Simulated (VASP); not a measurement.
A convergence study with VASP on HgTe (zinc blende): one setting is varied, all else stays as given below, so the limit is that of these other settings. ε∞ is the independent-particle value, from interband transitions only and without spin–orbit coupling. PBE makes HgTe a zero-gap semimetal, so ε∞ depends strongly on the k-mesh: the study shows convergence with the number of bands at a fixed mesh, not a converged dielectric constant of HgTe.

```
CELL_PARAMETERS angstrom
      0.00000     3.23000     3.23000
      3.23000     0.00000     3.23000
      3.23000     3.23000     0.00000
ATOMIC_POSITIONS crystal
  Hg 0.00000 0.00000 0.00000
  Te 0.25000 0.25000 0.25000
```

Method: PBE GGA, VASP's PBE PAW potentials (set 64) (plane waves; VASP 6.6.1). The tightest run used: 550 eV cut-off, 6×6×6 Γ-centred mesh, Gaussian smearing of 0.050 eV, potentials Hg Te.

Task: The settings run are NBANDS = 10; NBANDS = 11; NBANDS = 13; NBANDS = 17; NBANDS = 25; NBANDS = 41; NBANDS = 73; NBANDS = 137. From which on does the mean ε∞ stay within 0.3  of the tightest run?

Result: From NBANDS = 17 on: it is off by 0.21 there and by no more than 0.3 in any finer run, while NBANDS = 13 is off by 0.43.
```tsv
setting	mean ε∞	bands	difference judged ()
NBANDS = 10	18.62	10	2.82
NBANDS = 11	20.04	11	1.40
NBANDS = 13	21.01	13	0.43
NBANDS = 17	21.23	17	0.21
NBANDS = 25	21.33	25	0.12
NBANDS = 41	21.38	41	0.06
NBANDS = 73	21.43	73	0.02
NBANDS = 137	21.44	137	0.00
```

VASP warned of too few bands at NBANDS = 10.

The compound is HgTe in the zinc blende structure. The cell was not relaxed at this level. The warning at NBANDS = 10 was that the highest band is occupied, at least in part, so more bands are needed there.
